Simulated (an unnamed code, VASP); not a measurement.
# Cross-check of RuS between VASP and the unnamed code, part 2 of 2

One calculation is typed for both programs; each brings its own data sets and cutoff. How far apart do they land? The cell is invented: As first built, before any earlier steps moved the atoms (in the runner's words): it takes the ZrS structure with some of its atoms replaced by other elements, volume scaled by an estimate. It may not be a known or stable phase. The cell is taken from a series of VASP runs on this material, whose earlier steps may have relaxed, scaled or displaced it; both programs get it as it stands.

VASP 6.6.1 and the unnamed code.

So far: The structure; VASP: band structure, PBEsol; the unnamed code: band structure, PBEsol; Comparison.

### 5. VASP: band structure, PBE, spin-orbit coupling

Level of this step: PBE, spin-orbit coupling, no spin polarisation; plane waves and PAW (Ru_pv, S); invented cell (VASP).

With cell and atoms fixed, the geometry can't cause a difference; cores, projectors, grids and the points listed under the comparison can.

The input, INCAR:

```
SYSTEM = RuS
PREC = Accurate
ENCUT = 400
EDIFF = 1E-06
NELM = 100
ISMEAR = 0
SIGMA = 0.02
LREAL = .FALSE.
ALGO = Normal
GGA = PE
LNONCOLLINEAR = .TRUE.
MAGMOM = 0 0 0 0 0 0
NBANDS = 32
GGA_COMPAT = .FALSE.
LASPH = .TRUE.
LSORBIT = .TRUE.
LMAXMIX = 4
LORBIT = 11
LWAVE = .FALSE.
LCHARG = .FALSE.
KPAR = 4
```

The input, POSCAR:

```
RuS
1.0
    0.0000000000      2.4502571123      2.4502571123
    2.4502571123      0.0000000000      2.4502571123
    2.4502571123      2.4502571123      0.0000000000
Ru S
1 1
Direct
    0.0000000000      0.0000000000      0.0000000000
    0.5000000000      0.5000000000      0.5000000000
```

The input, KPOINTS:

```
Automatic mesh
0
Gamma
6 6 6
0 0 0
```

The input, KPOINTS_OPT:

```
Line mode
16
Line-mode
Reciprocal
  0.00000000   0.00000000   0.00000000 GAMMA
  0.50000000   0.00000000   0.50000000 X

  0.50000000   0.00000000   0.50000000 X
  0.50000000   0.25000000   0.75000000 W

  0.50000000   0.25000000   0.75000000 W
  0.37500000   0.37500000   0.75000000 K

  0.37500000   0.37500000   0.75000000 K
  0.00000000   0.00000000   0.00000000 GAMMA

  0.00000000   0.00000000   0.00000000 GAMMA
  0.50000000   0.50000000   0.50000000 L

  0.50000000   0.50000000   0.50000000 L
  0.62500000   0.25000000   0.62500000 U

  0.62500000   0.25000000   0.62500000 U
  0.50000000   0.25000000   0.75000000 W

  0.50000000   0.25000000   0.75000000 W
  0.50000000   0.50000000   0.50000000 L

  0.50000000   0.50000000   0.50000000 L
  0.37500000   0.37500000   0.75000000 K

  0.62500000   0.25000000   0.62500000 U
  0.50000000   0.00000000   0.50000000 X
```

PAW data sets: Ru_pv and S (PBE family, release 64).

Run with:

```bash
mpirun -np 4 vasp_ncl
```

Numbers of over 12 decimals in the logs are rounded to 6 here.

The program printed:

```text
[banner, memory and clock lines left out]
running    4 mpi-ranks, on    1 nodes
[...]
LDA part: xc-table for (Slater+PW92), standard interpolation
 POSCAR, INCAR and KPOINTS ok, starting setup
[...]
entering main loop
       N       E                     dE             d eps       ncg     rms          rms(c)
DAV:   1     0.162120702742E+03    0.16212E+03   -0.96717E+03  1072   0.102E+03
DAV:   2    -0.712047298807E+01   -0.16924E+03   -0.16369E+03  1160   0.333E+02
DAV:   3    -0.130510718422E+02   -0.59306E+01   -0.58671E+01  1248   0.635E+01
DAV:   4    -0.131246323628E+02   -0.73561E-01   -0.73480E-01  1192   0.704E+00
[...]
DAV:  11    -0.127880213153E+02   -0.46282E-04   -0.11948E-04  1232   0.794E-02    0.493E-02
DAV:  12    -0.127879985903E+02    0.22725E-04   -0.32752E-05  1144   0.441E-02    0.197E-02
DAV:  13    -0.127879985849E+02    0.53751E-08   -0.68849E-06  1240   0.193E-02
   1 F= -.12787999E+02 E0= -.12787532E+02  d E =-.932307E-03  mag=    -0.0000     0.0000    -0.0000
 Start KPOINTS_OPT (optional k-point list driver)
k-point batch [1-16\160]
       N       E                     dE             ncg
DAV:   1     0.977020287508E+03   -0.39615E+04     1056
DAV:   2    -0.174041680622E+04   -0.27174E+04     1208
DAV:   3    -0.182717299929E+04   -0.86756E+02     1200
DAV:   4    -0.182819985899E+04   -0.10269E+01     1344
DAV:   5    -0.182821671536E+04   -0.16856E-01     1160
DAV:   6    -0.182821742418E+04   -0.70882E-03     1384
DAV:   7    -0.182821743459E+04   -0.10411E-04     1112
DAV:   8    -0.182821743504E+04   -0.44815E-06      928
[...]
k-point batch [145-160\160]
       N       E                     dE             ncg
DAV:   1     0.884537809123E+03   -0.10424E+05     1080
DAV:   2    -0.175713744588E+04   -0.26417E+04     1152
DAV:   3    -0.184589778895E+04   -0.88760E+02     1272
DAV:   4    -0.184680696417E+04   -0.90918E+00     1152
DAV:   5    -0.184681873780E+04   -0.11774E-01     1240
DAV:   6    -0.184681896135E+04   -0.22354E-03     1200
DAV:   7    -0.184681896582E+04   -0.44720E-05     1256
DAV:   8    -0.184681896591E+04   -0.91994E-07      840
```

From OUTCAR (step 5):

```text
  Total        0.0776743      0.0776743      0.0776743     -0.0000000      0.0000000     -0.0000000
  in kB        4.2298291      4.2298291      4.2298291     -0.0000000      0.0000000     -0.0000000
  external PRESSURE =       4.2298291 kB  Pullay stress =       0.0000000 kB

 POSITION                                       TOTAL-FORCE (eV/Angst)
 -----------------------------------------------------------------------------------
      0.00000      0.00000      0.00000        -0.000000     -0.000000      0.000000
      2.45026      2.45026      2.45026         0.000000      0.000000     -0.000000
 -----------------------------------------------------------------------------------
    total drift:                                0.000000     -0.000000     -0.000000

  FREE ENERGIE OF THE ION-ELECTRON SYSTEM (eV)
  ---------------------------------------------------
  free  energy   TOTEN  =       -12.7879985849 eV

  energy  without entropy=      -12.7870662779  energy(sigma->0) =      -12.78753243

 magnetization (x)
# of ion       s       p       d       tot
------------------------------------------
    1        0.000  -0.000   0.000   0.000
    2       -0.000  -0.000   0.000  -0.000
--------------------------------------------------
tot         -0.000  -0.000   0.000   0.000

 magnetization (y)
# of ion       s       p       d       tot
------------------------------------------
    1        0.000  -0.000   0.000   0.000
    2        0.000   0.000   0.000   0.000
--------------------------------------------------
tot          0.000   0.000   0.000   0.000

 magnetization (z)
# of ion       s       p       d       tot
------------------------------------------
    1        0.000   0.000  -0.000   0.000
    2        0.000  -0.000   0.000  -0.000
--------------------------------------------------
tot          0.000  -0.000  -0.000   0.000

[... 1 part as in an earlier step ...]

[... 2 further parts left out ...]
[key lines of the parts left out:]
E-fermi :  10.3184
```

The run ends at a pressure of 0.42 GPa.

### 6. The unnamed code: band structure, PBE, spin-orbit coupling

The same cell, functional, mesh and smearing now go to the unnamed code, which takes its cutoff from its data sets.

The cell is taken from a series of VASP runs on this material, whose earlier steps may have relaxed, scaled or displaced it; both programs get it as it stands.

The input, input.yaml:

```yaml
crystal:
  lattice:
    - [0.0, 2.4502571123, 2.4502571123]
    - [2.4502571123, 0.0, 2.4502571123]
    - [2.4502571123, 2.4502571123, 0.0]
  atoms:
    - { symbol: Ru, position: [0.0, 0.0, 0.0] }
    - { symbol: S, position: [0.5, 0.5, 0.5] }
hamiltonian:
  xc: pbe
  pseudopotentials: { kind: paw_fr }
magnetization:
  noncollinear: true
  spin_orbit: true
kpoints:
  mp_grid: { grid: [6, 6, 6] }
  band_path:
    path:
      - [0.0, 0.0, 0.0]
      - [0.16667, 0.0, 0.16667]
      - [0.33333, 0.0, 0.33333]
      - [0.5, 0.0, 0.5]
      - [0.5, 0.08333, 0.58333]
      - [0.5, 0.18333, 0.68333]
      - [0.5, 0.25, 0.75]
      - [0.45, 0.3, 0.75]
      - [0.40833, 0.34167, 0.75]
      - [0.35, 0.35, 0.7]
      - [0.225, 0.225, 0.45]
      - [0.075, 0.075, 0.15]
      - [0.03333, 0.03333, 0.03333]
      - [0.23333, 0.23333, 0.23333]
      - [0.4, 0.4, 0.4]
      - [0.51667, 0.46667, 0.51667]
      - [0.55833, 0.38333, 0.55833]
      - [0.60833, 0.28333, 0.60833]
      - [0.60833, 0.25, 0.64167]
      - [0.55833, 0.25, 0.69167]
      - [0.51667, 0.25, 0.73333]
      - [0.5, 0.3, 0.7]
      - [0.5, 0.38333, 0.61667]
      - [0.5, 0.48333, 0.51667]
      - [0.475, 0.475, 0.55]
      - [0.425, 0.425, 0.65]
      - [0.38333, 0.38333, 0.73333]
      - [0.59167, 0.18333, 0.59167]
      - [0.55, 0.1, 0.55]
      - [0.5, 0.0, 0.5]
    npoints: 1
scf:
  occupations: { method: gaussian, width: 0.02 }
  n_extra_bands: 14
output:
  forces: true
  stress: true
  eigenvalues: true
  write_density: true
  write_potential: true
  elf: true
  volumetric_format: npy
```

Run with:

```bash
dft run input.yaml --threads 2 --pin off --max-ram 4608MiB --backend cpu --events-out ev --progress --plain --runs-dir out
```

The program printed:

```text
[...]
non-collinear run that drives no moment, with spin-orbit: no starting moment large enough to seed its density (crystal.atoms[].spin), no starting occupations that ask for one, no magnetisation constraint and no magnetic field, so the semilocal B_xc is pinned to zero
Crystal: 2 atoms, lattice volume = 29.422 Å³
[...]
k-point 1: bands = [... 18 lower, 14.0313, 14.0313, 14.7820, 14.7820, 16.3262, 16.3262, 16.3270, 16.3270, ... 10 higher]
  k-point 2: bands = [... 18 lower, 14.8763, 14.8763, 15.5366, 15.5366, 18.8101, 18.8101, 18.8260, 18.8260, ... 10 higher]
  k-point 15: bands = [... 18 lower, 15.6968, 15.6968, 15.8290, 15.8290, 16.0129, 16.0129, 16.7174, 16.7174, ... 10 higher]
[key lines of the parts left out:]
SCF converged after 7 iterations
Magnetization: |M| = 0.0000 μB,  M = (+0.0000, +0.0000, +0.0000) μB
Free energy (F): -6781.632636 eV
Fermi energy:    16.108013 eV
P = ⅓ Tr σ = 0.8793 GPa (8.793 kbar)
```

Wall time 4.8 s (2 threads of Arm Neoverse V1, shared host); peak memory 0.36 GiB.

### 7. Comparison

What differs besides the data sets and the points named for the pairs above, as far as they apply: spin-orbit coupling enters by fully relativistic files in the unnamed code and inside the spheres in VASP; the data sets hold 22 valence electrons in the unnamed code (fully relativistic PAW (standard-fr) files) and 20 in VASP. Total energies have different zeros and are not compared.

Both answers:

```csv
quantity,unnamed code,VASP,difference
pressure (GPa),0.88,0.42,+0.46
```

Levels from 3 eV below to 2 eV above the Fermi level differ by 2 meV r.m.s. and 7 meV at most; each VASP level is matched to the nearest of the unnamed code, which flatters the figure a little.

### 8. Results

```
r.m.s. difference of levels near the Fermi level (band structure, PBEsol)                   : 2.9 meV
r.m.s. difference of levels near the Fermi level (band structure, PBE, spin-orbit coupling) : 1.9 meV
```

The r.m.s. difference of levels near the Fermi level is 2.9 meV (band structure, PBEsol), within the 80 meV picked in this series as the mark of a large difference. Such differences can come from data sets, numerical settings and the points named under the comparisons, not from the functional's error against experiment.

[Lines on the potential files, build, host, timing and source positions are cut from VASP's logs without a mark.]

[Logs are printed without paths, hosts, clocks, repeated set-up lines and the standing remarks that a program may print on its own settings, such as how far it seeks lower states.]

[Hosts, paths, dates, database ids (printed as entryN), source tags and the programs' standing remarks are cut or masked in the printed files.]
